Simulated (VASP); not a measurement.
These are PBE GGA, VASP's PBE PAW potentials (set 64) (plane waves; VASP) values and carry that method's errors.

A VASP calculation is set up with these files.

### INCAR
```
LMAXMIX = 4   # l cut-off of mixed one-centre charges
SIGMA = 0.272   # width (eV)
PREC = Accurate
ALGO = Normal   # blocked Davidson
GGA = PE   # PBE
ENCUT = 300   # plane-wave cut-off (eV)
LCHARG = .FALSE.
ISMEAR = 1
EDIFF = 1E-6   # SCF stop (eV)
SYSTEM = ZnCu2SnSe4
NELM = 100   # most electronic steps
LREAL = .FALSE.
LWAVE = .FALSE.
LASPH = .TRUE.   # aspherical one-centre terms
ISIF = 2
```

POSCAR:
```
ZnCu2SnSe4
1
   -2.9289200000     2.9289200000     5.8259270000
    2.9289200000    -2.9289200000     5.8259270000
    2.9289200000     2.9289200000    -5.8259270000
Zn Cu Sn Se
1 2 1 4
Direct
  0.7500000000   0.2500000000   0.5000000000
  0.2500000000   0.7500000000   0.5000000000
  0.0000000000   0.0000000000   0.0000000000
  0.5000000000   0.5000000000   0.0000000000
  0.6297500000   0.6365300000   0.5262400000
  0.3634700000   0.8897100000   0.9932200000
  0.1102900000   0.1035100000   0.4737600000
  0.8964900000   0.3702500000   0.0067800000
```

**KPOINTS**
```
Automatic mesh
0
Gamma
8 8 8
0 0 0
```

POTCAR, in this order: Zn Cu Sn_d Se (PBE.64 set). Program: vasp_std.

At this cut-off the stress carries a Pulay error, which pulls relaxed volumes low.

Question: What does the run give for the energy per atom (σ→0), pressure, largest force?

Answer: 
* **energy per atom (σ→0)**: -3.692 eV/atom
* **pressure**: -2.44 GPa
* **largest force**: 0.065 eV/Å

**OSZICAR**
```
...
DAV:  11    -0.295305980101E+02   -0.16266E-02   -0.18043E-02 10357   0.184E+00    0.164E-01
DAV:  12    -0.295305746004E+02    0.23410E-04   -0.28335E-03 10480   0.914E-01    0.421E-02
DAV:  13    -0.295306406679E+02   -0.66068E-04   -0.58504E-04 10460   0.412E-01    0.365E-02
DAV:  14    -0.295306391813E+02    0.14866E-05   -0.10460E-04 10408   0.158E-01    0.151E-02
DAV:  15    -0.295306447260E+02   -0.55447E-05   -0.53585E-05 10476   0.943E-02    0.841E-03
DAV:  16    -0.295306440944E+02    0.63159E-06   -0.10540E-05  7928   0.473E-02    0.299E-03
DAV:  17    -0.295306443506E+02   -0.25619E-06   -0.79092E-07  4056   0.135E-02
   1 F= -.29530644E+02 E0= -.29539065E+02  d E =0.252612E-01
```

The structure comes from a computed database's ZnCu2SnSe4 entry, with its cell scaled. The cell was not relaxed at this level, so the pressure is that of the scaled cell. The run is one of a series of settings (KPOINTS 8×8×8 Γ-centred mesh against the base run), some of them coarse on purpose.
